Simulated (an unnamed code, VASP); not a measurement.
**ZrPd2S3 in VASP and in the unnamed code**

```
CELL_PARAMETERS angstrom
3.41587 5.91647 0.00000
-3.41587 5.91647 0.00000
-3.41587 1.97215 6.00983
ATOMIC_POSITIONS crystal
Pd 0.00000 0.50000 0.00000
Pd 0.50000 0.00000 0.00000
Pd 0.50000 0.50000 0.00000
Pd 0.00000 0.00000 0.00000
Zr 0.15579 0.68843 0.46736
Zr 0.84421 0.31157 0.53264
S 0.10022 0.79956 0.76995
S 0.10022 0.33027 0.76995
S 0.56950 0.33027 0.76995
S 0.89978 0.20044 0.23005
S 0.43050 0.66973 0.23005
S 0.89978 0.66973 0.23005
```

The cell was built by a generator and needn't be a form met in nature.

Alike in both runs: functional LDA; k mesh 5 × 5 × 5; occupations fermi-dirac, width 0.1008 eV; no spin polarisation.

The unnamed code relaxed the structure, and its values are those at the end. VASP's run is a single point on that final structure, the one shown.

|  | VASP | unnamed code |
| --- | --- | --- |
| version | VASP 6.6.1 | unnamed code |
| potentials or method | VASP PAW LDA potentials, release 64 (Pd, Zr_sv, S) | PAW plane waves |
| plane-wave cutoff (eV) | 520 | 420 |
| valence electrons in the cell | 100 | 132 |

The unnamed code gave:

| Item | Value |
| --- | --- |
| pressure (GPa) | 0.0 |
| rms of the force components (eV/Å) | 0.001 |

Question: Estimate VASP's values.

Answer: Pressure (GPa): 0.2; rms of the force components (eV/Å): 0.004.

The two sets of potentials don't hold the same shells in valence. The unnamed code warned: «structure_snapped_to_symmetry».

Time and hardware:

- unnamed code: 201 s of wall time on 2 threads of an Arm Neoverse V1, started by `dft run input.yaml --threads 2 --pin off --max-ram 3584MiB --backend cpu --events-out ev --progress --plain --runs-dir out`.

Each time is that of a single run on a shared host, so it is rough. The unnamed code's time covers its whole relaxation, of 9 steps. The unnamed code was a development build.
